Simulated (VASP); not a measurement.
Input:

```
CELL_PARAMETERS angstrom
      0.00000     2.32365     2.32365
      2.32365     0.00000     2.32365
      2.32365     2.32365     0.00000
ATOMIC_POSITIONS crystal
  Hf 0.96772 0.03228 0.96772
  C  0.50000 0.50000 0.50000
```

Computed with PBE GGA, VASP's PBE PAW potentials (set 64) (plane waves; VASP 6.6.1). Numerical set-up: 600 eV cut-off, 12×12×12 Γ-centred mesh, first-order Methfessel-Paxton smearing of 0.10 eV, potentials Hf_pv C.

Question: Give the force on each atom (eV/Å).

Answer: 
```csv
atom,Fx,Fy,Fz
Hf1,0.000,1.153,0.000
C2,0.000,-1.153,0.000
```

Question: Give the stress tensor in GPa (positive for a compressed cell).

Answer: 
```
-0.39   0.00   0.00
 0.00   6.60   0.00
 0.00   0.00  -0.39
```
The pressure is its mean diagonal, 1.94 GPa.

The compound is HfC in the rock salt structure. This cell was strained or had an atom moved on purpose.
